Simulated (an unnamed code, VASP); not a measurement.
## PbBrCl: VASP beside the unnamed code

```
Pb Cl Br
1.0
     4.18076    0.00000    0.00000
    -2.09038    3.62065    0.00000
     0.00000    0.00000   32.00000
Pb Cl Br
1 1 1
Direct
  0.00000 0.00000 0.50219
  0.33333 0.66667 0.55470
  0.33333 0.66667 0.44310
```

The cell was built by a generator and needn't be a form met in nature.

Alike in both runs: functional PBE; dispersion D3(BJ); k mesh 6 × 6 × 1; occupations gaussian, width 0.02 eV; no spin polarisation.

The unnamed code relaxed the structure, and its values are those at the end. VASP's run is a single point on that final structure, the one shown.

|  | VASP | unnamed code |
| --- | --- | --- |
| version | VASP 6.6.1 | unnamed code |
| potentials or method | VASP PAW PBE potentials, release 64 (Pb_d, Cl, Br) | scalar-relativistic, plane waves, PAW |
| plane-wave cutoff (eV) | 520 | 420 |
| valence electrons in the cell | 28 | 28 |

```tsv
	VASP	unnamed code	unnamed code less VASP
gap on the k mesh at the Fermi level (eV)	3.28	3.28	-0.004
least direct gap on the mesh (eV)	3.40	3.40	-0.004
```

With one functional, cell and mesh, what is left measures potentials, basis and numerics.

Caveats: spin-orbit coupling is left out, which as a rule narrows the gap of such compounds by several tenths of an eV.
